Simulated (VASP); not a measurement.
Computed with revPBE GGA, VASP's PBE PAW potentials (set 64) (plane waves; VASP).

Input for VASP

**INCAR**
```
! general
SYSTEM  = CuAu
PREC    = Accurate
ENCUT   = 520
LREAL   = .False.
LASPH   = .True.

! electronic loop
EDIFF   = 1E-6
NELM    = 100
ALGO    = Normal
LMAXMIX = 6

! smearing
ISMEAR  = 1
SIGMA   = 0.1

! functional
GGA     = RE

! ions
IBRION  = 2
NSW     = 60
ISIF    = 3
EDIFFG  = -0.01

! output
LWAVE   = .False.
LCHARG  = .False.
```

**KPOINTS**
```
Automatic
0
G
11 11 9
0 0 0
```

**POSCAR**
```
CuAu
1
    2.9010161766     0.0000000000     0.0000000000
    0.0000000000     2.9010161766     0.0000000000
    0.0000000000     0.0000000000     3.6460495141
Cu Au
1 1
Direct
  0.0000000000   0.0000000000   0.0000000000
  0.5000000000   0.5000000000   0.5000000000
```

POTCAR, in this order: Cu Au (PBE.64 set). Program: vasp_std.

Output

File OSZICAR:
```
       N       E                     dE             d eps       ncg     rms          rms(c)
DAV:   1     0.132689273961E+03    0.13269E+03   -0.11353E+04  3307   0.206E+03
DAV:   2    -0.225662252301E+01   -0.13495E+03   -0.12843E+03  3269   0.333E+02
DAV:   3    -0.700784949421E+01   -0.47512E+01   -0.46952E+01  3977   0.727E+01
DAV:   4    -0.705918699351E+01   -0.51337E-01   -0.51315E-01  3528   0.650E+00
DAV:   5    -0.706077124630E+01   -0.15843E-02   -0.15842E-02  4707   0.126E+00    0.102E+01
DAV:   6    -0.668088440083E+01    0.37989E+00   -0.86552E+00  3228   0.851E+01    0.535E+00
DAV:   7    -0.624294283194E+01    0.43794E+00   -0.30226E+00  3846   0.900E+01    0.494E+00
DAV:   8    -0.621167391723E+01    0.31269E-01   -0.21148E-01  4505   0.106E+01    0.257E+00
DAV:   9    -0.620571543227E+01    0.59585E-02   -0.31810E-02  4854   0.492E+00    0.247E-01
DAV:  10    -0.620491659000E+01    0.79884E-03   -0.69284E-03  4848   0.189E+00    0.116E-01
DAV:  11    -0.620490770197E+01    0.88880E-05   -0.45914E-04  4606   0.685E-01    0.468E-02
DAV:  12    -0.620489166422E+01    0.16038E-04   -0.79465E-05  4154   0.309E-01    0.341E-03
DAV:  13    -0.620489138812E+01    0.27610E-06   -0.26878E-06  2833   0.352E-02
   1 F= -.62048914E+01 E0= -.62048255E+01  d E =-.620489E+01
       N       E                     dE             d eps       ncg     rms          rms(c)
DAV:   1    -0.620681159546E+01   -0.19199E-02   -0.75703E-02  3409   0.265E+00    0.247E-01
DAV:   2    -0.620595389680E+01    0.85770E-03   -0.13536E-03  4672   0.101E+00    0.149E-01
DAV:   3    -0.620569796840E+01    0.25593E-03   -0.16580E-03  3791   0.141E+00    0.117E-01
DAV:   4    -0.620549515109E+01    0.20282E-03   -0.74551E-04  4032   0.907E-01    0.200E-02
DAV:   5    -0.620549698350E+01   -0.18324E-05   -0.27862E-05  3925   0.571E-02    0.116E-02
DAV:   6    -0.620549699346E+01   -0.99635E-08   -0.21775E-06  2459   0.448E-02
   2 F= -.62054970E+01 E0= -.62055240E+01  d E =-.605605E-03
       N       E                     dE             d eps       ncg     rms          rms(c)
DAV:   1    -0.621982602834E+01   -0.14329E-01   -0.67885E-01  3402   0.793E+00    0.747E-01
DAV:   2    -0.621187802596E+01    0.79480E-02   -0.12822E-02  4702   0.314E+00    0.454E-01
DAV:   3    -0.620948840708E+01    0.23896E-02   -0.15524E-02  3720   0.433E+00    0.362E-01
DAV:   4    -0.620752254834E+01    0.19659E-02   -0.70257E-03  4057   0.273E+00    0.590E-02
DAV:   5    -0.620753953053E+01   -0.16982E-04   -0.25892E-04  3681   0.167E-01    0.362E-02
DAV:   6    -0.620753964460E+01   -0.11406E-06   -0.21366E-05  4618   0.125E-01    0.950E-03
DAV:   7    -0.620753896772E+01    0.67688E-06   -0.39674E-06  2638   0.690E-02
   3 F= -.62075390E+01 E0= -.62076586E+01  d E =-.264758E-02
       N       E                     dE             d eps       ncg     rms          rms(c)
DAV:   1    -0.626046891567E+01   -0.52929E-01   -0.26946E+00  3402   0.158E+01    0.151E+00
DAV:   2    -0.622797199296E+01    0.32497E-01   -0.59662E-02  4726   0.691E+00    0.927E-01
DAV:   3    -0.621801208336E+01    0.99599E-02   -0.64605E-02  3700   0.896E+00    0.736E-01
DAV:   4    -0.620950300995E+01    0.85091E-02   -0.28763E-02  4306   0.530E+00    0.112E-01
DAV:   5    -0.620957332035E+01   -0.70310E-04   -0.10156E-03  3544   0.334E-01    0.750E-02
DAV:   6    -0.620957539402E+01   -0.20737E-05   -0.89671E-05  4687   0.240E-01    0.187E-02
DAV:   7    -0.620957098568E+01    0.44083E-05   -0.21435E-05  4170   0.155E-01    0.352E-03
DAV:   8    -0.620957104142E+01   -0.55745E-07   -0.47294E-07  1856   0.112E-02
   4 F= -.62095710E+01 E0= -.62097305E+01  d E =-.467965E-02
       N       E                     dE             d eps       ncg     rms          rms(c)
DAV:   1    -0.625501702359E+01   -0.45446E-01   -0.80217E-01  3378   0.174E+01    0.161E+00
DAV:   2    -0.622547932864E+01    0.29538E-01   -0.32834E-01  3227   0.172E+01    0.867E-01
DAV:   3    -0.621219393296E+01    0.13285E-01   -0.15044E-01  3475   0.126E+01    0.666E-01
DAV:   4    -0.620920587863E+01    0.29881E-02   -0.84187E-03  4052   0.311E+00    0.329E-01
DAV:   5    -0.620864571111E+01    0.56017E-03   -0.23860E-03  4701   0.147E+00    0.806E-02
DAV:   6    -0.620860221021E+01    0.43501E-04   -0.35241E-04  4836   0.496E-01    0.109E-02
DAV:   7    -0.620860464508E+01   -0.24349E-05   -0.12523E-05  4796   0.700E-02    0.890E-03
DAV:   8    -0.620860403694E+01    0.60814E-06   -0.23369E-06  1754   0.488E-02
   5 F= -.62086040E+01 E0= -.62086552E+01  d E =0.967004E-03
       N       E                     dE             d eps       ncg     rms          rms(c)
DAV:   1    -0.624031796556E+01   -0.31713E-01   -0.51746E-01  3314   0.138E+01    0.134E+00
DAV:   2    -0.622287142064E+01    0.17447E-01   -0.24927E-01  3214   0.147E+01    0.757E-01
DAV:   3    -0.621136560024E+01    0.11506E-01   -0.10089E-01  3494   0.119E+01    0.485E-01
DAV:   4    -0.620994050085E+01    0.14251E-02   -0.51353E-03  4280   0.211E+00    0.243E-01
DAV:   5    -0.620965002514E+01    0.29048E-03   -0.11023E-03  4830   0.884E-01    0.574E-02
DAV:   6    -0.620962611190E+01    0.23913E-04   -0.15723E-04  4807   0.276E-01    0.830E-03
DAV:   7    -0.620962664023E+01   -0.52833E-06   -0.43622E-06  3465   0.235E-02
   6 F= -.62096266E+01 E0= -.62097687E+01  d E =-.555988E-04
```

**OUTCAR**
```
------------------------ aborting loop because EDIFF is reached ----------------------------------------
  FORCE on cell =-STRESS in cart. coord.  units (eV):
  Direction    XX          YY          ZZ          XY          YZ          ZX
  --------------------------------------------------------------------------------------
  Total        0.0002983      0.0002983      0.0000768      0.0000000      0.0000000      0.0000000
  in kB        0.0155694      0.0155694      0.0040085      0.0000000      0.0000000      0.0000000
  external PRESSURE =       0.0117158 kB  Pullay stress =       0.0000000 kB
  volume of cell :       30.69
      direct lattice vectors                 reciprocal lattice vectors
     2.858474222  0.000000000  0.000000000     0.349836984  0.000000000 -0.000000000
     0.000000000  2.858474222  0.000000000     0.000000000  0.349836984 -0.000000000
     0.000000000  0.000000000  3.756347674    -0.000000000 -0.000000000  0.266216039
 POSITION                                       TOTAL-FORCE (eV/Angst)
 -----------------------------------------------------------------------------------
      0.00000      0.00000      0.00000        -0.000000      0.000000      0.000000
      1.42924      1.42924      1.87817         0.000000     -0.000000      0.000000
 -----------------------------------------------------------------------------------
    total drift:                                0.000000      0.000000     -0.000000
  FREE ENERGIE OF THE ION-ELECTRON SYSTEM (eV)
  ---------------------------------------------------
  free  energy   TOTEN  =        -6.2096266402 eV

  energy  without entropy=       -6.2100527642  energy(sigma->0) =       -6.20976868

 reached required accuracy - stopping structural energy minimisation
```
(Selected blocks of OUTCAR.)

CONTCAR:
```
CuAu
   1.00000000000000
     2.8584742221130033    0.0000000000000000    0.0000000000000001
     0.0000000000000000    2.8584742221130033    0.0000000000000001
     0.0000000000000002    0.0000000000000001    3.7563476737843056
  Cu              Au
     1     1
Direct
     0.0000000000000000    0.0000000000000000    0.0000000000000000
     0.5000000000000000    0.5000000000000000    0.5000000000000000
```

The compound is CuAu in the L1_0 structure. This run relaxes it. Symmetry was kept, so distortions that lower it aren't found. The start is the result of an earlier pass.
